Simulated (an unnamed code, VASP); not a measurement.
# SnS2: VASP beside the unnamed code, part 2 of 3

Aim: how closely do two programs agree when they are given the same cell, functional and k mesh? The cell is taken from a series of runs on this material, whose earlier steps may have relaxed, scaled, displaced or heated it; both programs get it as it stands.

VASP 6.6.1 and the unnamed code.

So far: Set-up; the unnamed code: zone-centre phonons, PBE with D3(BJ).

### Step 3. VASP: zone-centre phonons, PBE with D3(BJ)

Level of this step: PBE with D3(BJ); plane waves and PAW (Sn_d, S) (VASP).

The same cell, functional and mesh now go to VASP, with its own data sets.

Lines of VASP's logs that name or quote its potential files are left out.

The input, INCAR:

```
SYSTEM = SnS2
PREC = Accurate
ENCUT = 500
EDIFF = 1E-08
NELM = 120
ISMEAR = 0
SIGMA = 0.01
LREAL = .FALSE.
ALGO = Normal
GGA = PE
IVDW = 12
NBANDS = 32
LORBIT = 11
LWAVE = .FALSE.
LCHARG = .FALSE.
ISIF = 2
IBRION = 6
NFREE = 2
POTIM = 0.015
NSW = 1
LASPH = .TRUE.
GGA_COMPAT = .FALSE.
EFERMI = MIDGAP
NELMDL = -8
KPAR = 2
```

The input, POSCAR:

```
SnS2
1.0
    3.6669950406      0.0000000000      0.0000000000
   -1.8334975203      3.1757108607      0.0000000000
    0.0000000000      0.0000000000     41.4800190400
Sn S
2 4
Direct
    0.0000000000      0.0000000000      0.2293098989
    0.0000000000      0.0000000000      0.3695326421
    0.3333333333      0.6666666667      0.2649989266
    0.6666666667      0.3333333333      0.1935635210
    0.3333333333      0.6666666667      0.4052790200
    0.6666666667      0.3333333333      0.3338436144
```

The input, KPOINTS:

```
Automatic mesh
0
Gamma
9 9 1
0 0 0
```

The projector-augmented-wave data sets are Sn_d and S (PBE family, release 64).

Run with:

```console
> mpirun -np 2 vasp_std
```

Log:

```text
[banner, memory and clock lines left out]
running    2 mpi-ranks, on    1 nodes
 distrk:  each k-point on    1 cores,    2 groups
 distr:  one band on    1 cores,    1 groups

 POSCAR found type information on POSCAR SnS
 POSCAR found :  2 types and       6 ions
 LDA part: xc-table for (Slater+PW92), standard interpolation
 POSCAR, INCAR and KPOINTS ok, starting setup
 FFT: planning ... GRIDC
 FFT: planning ... GRID_SOFT
 FFT: planning ... GRID
 WAVECAR not read
 entering main loop
       N       E                     dE             d eps       ncg     rms          rms(c)
DAV:   1     0.435839578172E+03    0.43584E+03   -0.21828E+04   904   0.131E+03
DAV:   2     0.311873744985E+02   -0.40465E+03   -0.39848E+03  1032   0.294E+02
DAV:   3    -0.248386580703E+02   -0.56026E+02   -0.55749E+02   880   0.130E+02
DAV:   4    -0.273017064553E+02   -0.24630E+01   -0.24532E+01  1048   0.317E+01
DAV:   5    -0.273772521320E+02   -0.75546E-01   -0.75499E-01  1120   0.529E+00
DAV:   6    -0.273795006170E+02   -0.22485E-02   -0.22483E-02  1192   0.799E-01
DAV:   7    -0.273795278132E+02   -0.27196E-04   -0.27195E-04  1144   0.941E-02
DAV:   8    -0.273795286473E+02   -0.83407E-06   -0.83388E-06  1192   0.152E-02    0.120E+01
DAV:   9    -0.264067920676E+02    0.97274E+00   -0.20590E+00  1040   0.132E+01    0.862E+00
DAV:  10    -0.263954821577E+02    0.11310E-01   -0.10334E+00  1048   0.560E+00    0.127E+00
DAV:  11    -0.263585731632E+02    0.36909E-01   -0.19104E-01  1072   0.362E+00    0.108E+00
DAV:  12    -0.263599870578E+02   -0.14139E-02   -0.12274E-02  1016   0.569E-01    0.288E-01
DAV:  13    -0.263599652742E+02    0.21784E-04   -0.15581E-03  1120   0.388E-01    0.202E-01
DAV:  14    -0.263600784844E+02   -0.11321E-03   -0.39282E-04   952   0.108E-01    0.475E-02
[...]
DAV:  26    -0.263602535675E+02   -0.87472E-06   -0.86472E-09   680   0.273E-04    0.299E-04
DAV:  27    -0.263602538409E+02   -0.27342E-06   -0.42124E-10   664   0.136E-04    0.118E-04
DAV:  28    -0.263602540005E+02   -0.15958E-06   -0.43705E-10   656   0.157E-04    0.682E-05
DAV:  29    -0.263602540689E+02   -0.68401E-07    0.41689E-10   664   0.936E-05    0.491E-05
DAV:  30    -0.263602540849E+02   -0.16023E-07    0.86856E-10   640   0.566E-05    0.388E-05
DAV:  31    -0.263602541020E+02   -0.17036E-07    0.91020E-10   600   0.635E-05    0.159E-05
DAV:  32    -0.263602541120E+02   -0.10024E-07    0.95712E-10   624   0.441E-05    0.143E-05
DAV:  33    -0.263602541159E+02   -0.38590E-08    0.10225E-09   592   0.253E-05
   1 F= -.28027123E+02 E0= -.28027123E+02  d E =0.000000E+00
[...]
2 F= -.28026426E+02 E0= -.28026426E+02  d E =0.000000E+00
[...]
9 F= -.28026096E+02 E0= -.28026096E+02  d E =0.000000E+00
[...]
10 F= -.28026713E+02 E0= -.28026713E+02  d E =0.000000E+00
[...]
11 F= -.28026713E+02 E0= -.28026713E+02  d E =0.000000E+00
[...]
12 F= -.28026104E+02 E0= -.28026104E+02  d E =0.000000E+00
 Finite differences progress:
  Degree of freedom:   6/  6
  Displacement:        1/  2
  Total:              11/ 12
 bond charge predicted
       N       E                     dE             d eps       ncg     rms          rms(c)
DAV:   1    -0.263569217771E+02    0.10114E-02   -0.97680E-01   768   0.331E+00    0.453E-01
DAV:   2    -0.263603973996E+02   -0.34756E-02   -0.43848E-02   936   0.965E-01    0.169E-01
DAV:   3    -0.263603557776E+02    0.41622E-04   -0.20363E-03  1056   0.250E-01    0.116E-01
DAV:   4    -0.263603056349E+02    0.50143E-04   -0.22748E-04   968   0.760E-02    0.460E-02
DAV:   5    -0.263602936631E+02    0.11972E-04   -0.62164E-05   976   0.421E-02    0.309E-02
DAV:   6    -0.263602962412E+02   -0.25781E-05   -0.35665E-05  1016   0.290E-02    0.190E-02
DAV:   7    -0.263602981639E+02   -0.19228E-05   -0.12750E-05   920   0.172E-02    0.123E-02
DAV:   8    -0.263603006590E+02   -0.24951E-05   -0.41733E-06  1040   0.749E-03    0.682E-03
DAV:   9    -0.263603013001E+02   -0.64109E-06   -0.65127E-07   912   0.377E-03    0.485E-03
DAV:  10    -0.263603025619E+02   -0.12618E-05   -0.57787E-08   864   0.118E-03    0.395E-03
DAV:  11    -0.263603035272E+02   -0.96528E-06   -0.39110E-07   848   0.249E-03    0.143E-03
DAV:  12    -0.263603043791E+02   -0.85188E-06   -0.91769E-08   944   0.124E-03    0.150E-03
DAV:  13    -0.263603047390E+02   -0.35990E-06   -0.10110E-08   656   0.471E-04    0.782E-04
DAV:  14    -0.263603058608E+02   -0.11219E-05   -0.17229E-08   696   0.480E-04    0.871E-04
DAV:  15    -0.263603061350E+02   -0.27415E-06   -0.11730E-09   664   0.244E-04    0.502E-04
DAV:  16    -0.263603063518E+02   -0.21685E-06   -0.24661E-09   640   0.251E-04    0.238E-04
DAV:  17    -0.263603066881E+02   -0.33623E-06   -0.14717E-09   624   0.199E-04    0.227E-04
DAV:  18    -0.263603069965E+02   -0.30840E-06   -0.17954E-09   600   0.174E-04    0.697E-05
DAV:  19    -0.263603071022E+02   -0.10576E-06   -0.58427E-10   624   0.131E-04    0.102E-04
DAV:  20    -0.263603071146E+02   -0.12353E-07    0.72667E-10   616   0.945E-05    0.394E-05
DAV:  21    -0.263603071205E+02   -0.58781E-08    0.96397E-10   592   0.438E-05
  13 F= -.28025872E+02 E0= -.28025872E+02  d E =0.000000E+00
 Finite differences progress:
  Degree of freedom:   6/  6
  Displacement:        2/  2
  Total:              12/ 12
```

OUTCAR, selected parts (step 3):

```text
ion  position               nearest neighbor table
   1  0.000  0.000  0.229-   3 2.58   3 2.58   3 2.58   4 2.58   4 2.58   4 2.58
   2  0.000  0.000  0.370-   6 2.58   6 2.58   6 2.58   5 2.58   5 2.58   5 2.58
   3  0.333  0.667  0.265-   1 2.58   1 2.58   1 2.58
   4  0.667  0.333  0.194-   1 2.58   1 2.58   1 2.58
   5  0.333  0.667  0.405-   2 2.58   2 2.58   2 2.58
   6  0.667  0.333  0.334-   2 2.58   2 2.58   2 2.58

  LATTYP: Found a hexagonal cell.
 ALAT       =     3.6669950406
 C/A-ratio  =    11.3117194271

 Subroutine GETGRP returns: Found 12 space group operations
 (whereof  6 operations were pure point group operations)

The static configuration has the point symmetry C_3v.
 The point group associated with its full space group is D_3d.

 Found     12 irreducible k-points:

   k-points           NKPTS =     12   k-points in BZ     NKDIM =     12   number of bands    NBANDS=     32

   dimension x,y,z NGX =    28 NGY =   28 NGZ =  320
   dimension x,y,z NGXF=    56 NGYF=   56 NGZF=  640

   ENCUT  =  500.0 eV  36.75 Ry    6.06 a.u.   6.69  6.69 75.63*2*pi/ulx,y,z

   NELECT =      52.0000    total number of electrons

 k-points in reciprocal lattice and weights: Automatic mesh
   0.00000000  0.00000000  0.00000000       0.012
   0.11111111 -0.00000000  0.00000000       0.074
   0.22222222 -0.00000000  0.00000000       0.074
   0.33333333  0.00000000  0.00000000       0.074
   0.44444444 -0.00000000  0.00000000       0.074
   0.11111111  0.11111111  0.00000000       0.074
   0.22222222  0.11111111  0.00000000       0.148
   0.33333333  0.11111111  0.00000000       0.148
   0.44444444  0.11111111  0.00000000       0.074
   0.22222222  0.22222222  0.00000000       0.074
   0.33333333  0.22222222  0.00000000       0.148
   0.33333333  0.33333333  0.00000000       0.025

 Edisp (eV)   -1.66817

 average (electrostatic) potential at core
       1-109.9261       2-109.9471       3 -93.9108       4 -93.8320       5 -93.8750
       6 -93.9081

 E-fermi :  -2.7785

 k-point     1 :       0.0000    0.0000    0.0000
  band No.  band energies     occupation
    ...
     22      -3.9404      2.00000
     23      -3.7286      2.00000
     24      -3.7286      2.00000
     25      -3.6473      2.00000
     26      -3.6473      2.00000
     27      -1.3552      0.00000
     28      -0.7053      0.00000
     29       0.2412      0.00000
     30       0.2920      0.00000
     31       1.7903      0.00000
    ...

 k-point     2 :       0.1111   -0.0000    0.0000
  band No.  band energies     occupation
    ...
     22      -4.2753      2.00000
     23      -4.1623      2.00000
     24      -3.7832      2.00000
     25      -3.6587      2.00000
     26      -3.5563      2.00000
     27      -0.8148      0.00000
     28      -0.5616      0.00000
     29       0.8339      0.00000
     30       0.9117      0.00000
     31       1.7305      0.00000
    ...

 k-point     3 :       0.2222   -0.0000    0.0000
  band No.  band energies     occupation
    ...
     22      -4.9512      2.00000
     23      -4.5081      2.00000
     24      -3.7719      2.00000
     25      -3.7217      2.00000
     26      -3.5739      2.00000
     27      -1.0156      0.00000
     28      -0.7025      0.00000
     29       1.2049      0.00000
     30       1.4770      0.00000
     31       2.4585      0.00000
    ...

 Edisp (eV)   -1.66556

  Total      -0.21739    -0.21739    -0.33296     0.00000     0.00000    -0.00000
  in kB      -0.72104    -0.72104    -1.10435     0.00000     0.00000    -0.00000
  external pressure =       -0.85 kB  Pullay stress =        0.00 kB

  energy-cutoff  :      500.00
[...]
-0.00000      2.11714     10.99216        -0.000000      0.000000     -0.017857
      1.83350      1.05857      8.01402         0.000000      0.000000      0.158005
     -0.00000      2.11714     16.81098         0.000000     -0.000000     -0.007709
      1.83350      1.05857     13.84784        -0.000000      0.000000      0.007994
 -----------------------------------------------------------------------------------
    total drift:                               -0.000000     -0.000000     -0.000906

  FREE ENERGIE OF THE ION-ELECTRON SYSTEM (eV)
  ---------------------------------------------------
  free  energy   TOTEN  =       -28.0258720140 eV

  energy  without entropy=      -28.0258720140  energy(sigma->0) =      -28.02587201

 Eigenvectors and eigenvalues of the dynamical matrix
 ----------------------------------------------------

   1 f  =   10.564611 THz    66.379406 2PiTHz  352.397479 cm-1    43.691699 meV
             X         Y         Z           dx          dy          dz
      0.000000  0.000000  9.511779     0.000000   -0.000000    0.413505
      0.000000  0.000000 15.328221    -0.000000   -0.000000   -0.413505
     -0.000000  2.117141 10.992161    -0.000000    0.000000   -0.420084
      1.833498  1.058570  8.029019     0.000000   -0.000000   -0.390568
     -0.000000  2.117141 16.810981     0.000000    0.000000    0.390568
      1.833498  1.058570 13.847839     0.000000   -0.000000    0.420084

   2 f  =   10.479562 THz    65.845032 2PiTHz  349.560571 cm-1    43.339968 meV
             X         Y         Z           dx          dy          dz
      0.000000  0.000000  9.511779    -0.000000    0.000000    0.418748
      0.000000  0.000000 15.328221    -0.000000   -0.000000    0.418748
     -0.000000  2.117141 10.992161     0.000000   -0.000000   -0.397206
      1.833498  1.058570  8.029019     0.000000    0.000000   -0.408507
     -0.000000  2.117141 16.810981     0.000000    0.000000   -0.408507
      1.833498  1.058570 13.847839    -0.000000    0.000000   -0.397206

   3 f  =    9.132813 THz    57.383157 2PiTHz  304.637853 cm-1    37.770263 meV
             X         Y         Z           dx          dy          dz
      0.000000  0.000000  9.511779    -0.000000    0.000000   -0.021546
      0.000000  0.000000 15.328221     0.000000    0.000000    0.021546
     -0.000000  2.117141 10.992161     0.000000   -0.000000   -0.492511
      1.833498  1.058570  8.029019    -0.000000    0.000000    0.506920
     -0.000000  2.117141 16.810981     0.000000   -0.000000   -0.506920
      1.833498  1.058570 13.847839    -0.000000    0.000000    0.492511

   4 f  =    9.040722 THz    56.804530 2PiTHz  301.566014 cm-1    37.389404 meV
             X         Y         Z           dx          dy          dz
      0.000000  0.000000  9.511779    -0.000000    0.000000   -0.004683
      0.000000  0.000000 15.328221     0.000000   -0.000000   -0.004683
     -0.000000  2.117141 10.992161     0.000000   -0.000000    0.504547
      1.833498  1.058570  8.029019    -0.000000    0.000000   -0.495389
     -0.000000  2.117141 16.810981    -0.000000    0.000000   -0.495389
      1.833498  1.058570 13.847839    -0.000000    0.000000    0.504547

   5 f  =    6.269008 THz    39.389340 2PiTHz  209.111603 cm-1    25.926523 meV
             X         Y         Z           dx          dy          dz
      0.000000  0.000000  9.511779     0.336299    0.000003   -0.000000
      0.000000  0.000000 15.328221    -0.336299   -0.000003    0.000000
     -0.000000  2.117141 10.992161    -0.615498   -0.000005   -0.000000
      1.833498  1.058570  8.029019    -0.089806   -0.000001   -0.000000
     -0.000000  2.117141 16.810981     0.089806    0.000001   -0.000000
      1.833498  1.058570 13.847839     0.615498    0.000005    0.000000

   6 f  =    6.269008 THz    39.389340 2PiTHz  209.111603 cm-1    25.926523 meV
             X         Y         Z           dx          dy          dz
      0.000000  0.000000  9.511779    -0.000003    0.336299    0.000000
      0.000000  0.000000 15.328221     0.000003   -0.336299    0.000000
     -0.000000  2.117141 10.992161     0.000005   -0.615498    0.000000
      1.833498  1.058570  8.029019     0.000001   -0.089806    0.000000
     -0.000000  2.117141 16.810981    -0.000001    0.089806    0.000000
      1.833498  1.058570 13.847839    -0.000005    0.615498   -0.000000

   7 f  =    5.984674 THz    37.602817 2PiTHz  199.627243 cm-1    24.750613 meV
             X         Y         Z           dx          dy          dz
      0.000000  0.000000  9.511779     0.419649    0.000005    0.000000
      0.000000  0.000000 15.328221     0.419649    0.000005   -0.000000
     -0.000000  2.117141 10.992161    -0.405499   -0.000005   -0.000000
      1.833498  1.058570  8.029019    -0.399332   -0.000005    0.000000
     -0.000000  2.117141 16.810981    -0.399332   -0.000005   -0.000000
      1.833498  1.058570 13.847839    -0.405499   -0.000005   -0.000000

   8 f  =    5.984674 THz    37.602817 2PiTHz  199.627243 cm-1    24.750613 meV
             X         Y         Z           dx          dy          dz
      0.000000  0.000000  9.511779    -0.000005    0.419649   -0.000000
      0.000000  0.000000 15.328221    -0.000005    0.419649   -0.000000
     -0.000000  2.117141 10.992161     0.000005   -0.405499   -0.000000
      1.833498  1.058570  8.029019     0.000005   -0.399332   -0.000000
     -0.000000  2.117141 16.810981     0.000005   -0.399332   -0.000000
      1.833498  1.058570 13.847839     0.000005   -0.405499    0.000000

   9 f  =    5.811123 THz    36.512362 2PiTHz  193.838192 cm-1    24.032862 meV
             X         Y         Z           dx          dy          dz
      0.000000  0.000000  9.511779    -0.229974    0.000008    0.000000
      0.000000  0.000000 15.328221     0.229974   -0.000008    0.000000
     -0.000000  2.117141 10.992161    -0.217892    0.000007   -0.000000
      1.833498  1.058570  8.029019     0.632167   -0.000021    0.000000
     -0.000000  2.117141 16.810981    -0.632167    0.000021   -0.000000
      1.833498  1.058570 13.847839     0.217892   -0.000007    0.000000

  10 f  =    5.811123 THz    36.512362 2PiTHz  193.838192 cm-1    24.032862 meV
             X         Y         Z           dx          dy          dz
      0.000000  0.000000  9.511779    -0.000008   -0.229974   -0.000000
      0.000000  0.000000 15.328221     0.000008    0.229974    0.000000
     -0.000000  2.117141 10.992161    -0.000007   -0.217892   -0.000000
      1.833498  1.058570  8.029019     0.000021    0.632167   -0.000000
     -0.000000  2.117141 16.810981    -0.000021   -0.632167    0.000000
      1.833498  1.058570 13.847839     0.000007    0.217892    0.000000

  11 f  =    5.701263 THz    35.822092 2PiTHz  190.173665 cm-1    23.578519 meV
             X         Y         Z           dx          dy          dz
      0.000000  0.000000  9.511779     0.002739   -0.000000    0.000000
      0.000000  0.000000 15.328221     0.002739   -0.000000    0.000000
     -0.000000  2.117141 10.992161     0.497587   -0.000004   -0.000000
      1.833498  1.058570  8.029019    -0.502394    0.000004    0.000000
     -0.000000  2.117141 16.810981    -0.502394    0.000004    0.000000
      1.833498  1.058570 13.847839     0.497587   -0.000004    0.000000

  12 f  =    5.701263 THz    35.822092 2PiTHz  190.173665 cm-1    23.578519 meV
             X         Y         Z           dx          dy          dz
      0.000000  0.000000  9.511779    -0.000000   -0.002739    0.000000
      0.000000  0.000000 15.328221    -0.000000   -0.002739   -0.000000
     -0.000000  2.117141 10.992161    -0.000004   -0.497587    0.000000
      1.833498  1.058570  8.029019     0.000004    0.502394    0.000000
     -0.000000  2.117141 16.810981     0.000004    0.502394   -0.000000
      1.833498  1.058570 13.847839    -0.000004   -0.497587   -0.000000

  13 f  =    0.970673 THz     6.098915 2PiTHz   32.378150 cm-1     4.014377 meV
             X         Y         Z           dx          dy          dz
      0.000000  0.000000  9.511779    -0.000000    0.000000   -0.573192
      0.000000  0.000000 15.328221     0.000000   -0.000000    0.573192
     -0.000000  2.117141 10.992161    -0.000000    0.000000   -0.284538
      1.833498  1.058570  8.029019    -0.000000    0.000000   -0.300813
     -0.000000  2.117141 16.810981     0.000000   -0.000000    0.300813
      1.833498  1.058570 13.847839     0.000000   -0.000000    0.284538
    [... 42 further lines ...]
      1.833498  1.058570  8.029019    -0.013032    0.296588   -0.000000
     -0.000000  2.117141 16.810981    -0.013032    0.296588   -0.000000
      1.833498  1.058570 13.847839    -0.013021    0.296325   -0.000000

 ELASTIC MODULI CONTR FROM IONIC RELAXATION (kBar)
 Direction    XX          YY          ZZ          XY          YZ          ZX
 --------------------------------------------------------------------------------
 XX         -61.8662    -60.1702   -141.2225     -0.0000     10.0628      0.0000
 YY         -60.1702    -61.8662   -141.2225     -0.0000    -10.0628      0.0000
 ZZ        -141.2225   -141.2225   -327.3612     -0.0000      0.0000      0.0000
 XY          -0.0000     -0.0000     -0.0000     -0.8480     -0.0000     10.0628
 YZ          10.0628    -10.0628      0.0000     -0.0000   -121.6593     -0.0000
 ZX           0.0000      0.0000      0.0000     10.0628     -0.0000   -121.6592
 --------------------------------------------------------------------------------

 total charge
# of ion       s       p       d       tot
------------------------------------------
    1        1.021   1.025  10.137  12.183
    2        1.021   1.025  10.137  12.183
    3        1.367   2.332   0.000   3.699
    4        1.364   2.331   0.000   3.696
    5        1.364   2.331   0.000   3.696
    6        1.367   2.332   0.000   3.699
--------------------------------------------------
tot          7.504  11.378  20.274  39.156

[... 3 further parts left out ...]
```

CONTCAR:

```
SnS2
   1.00000000000000
     3.6669950405999998    0.0000000000000000    0.0000000000000000
    -1.8334975202999999    3.1757108607000002    0.0000000000000000
     0.0000000000000000    0.0000000000000000   41.4800190400000020
  Sn              S
     2     4
Direct
     0.0000000000000000    0.0000000000000000    0.2293098988999986
     0.0000000000000000    0.0000000000000000    0.3695326420999976
     0.3333333332999970    0.6666666667000030    0.2649989266000006
     0.6666666667000030    0.3333333332999971    0.1932019011081318
     0.3333333332999970    0.6666666667000030    0.4052790200000018
     0.6666666667000030    0.3333333332999970    0.3338436144000028
```

The last energy, forces, stress and levels in OUTCAR belong to the last displaced cell, not to the cell of POSCAR.

Levels, forces or a CONTCAR printed for this step are those of its last displaced cell, not of the structure at rest.

(Continued in part 3 of 3.)

[Lines on the potential files, build, host, timing and source positions are cut from VASP's logs without a mark.]

[Logs are printed without paths, hosts, clocks, repeated set-up lines and the standing remarks that a program may print on its own settings, such as how far it seeks lower states.]

[Hosts, paths, dates, database ids (printed as entryN), source tags and the programs' standing remarks are cut or masked in the printed files.]

[VASP runs that did not converge can be left out without a line of their own.]
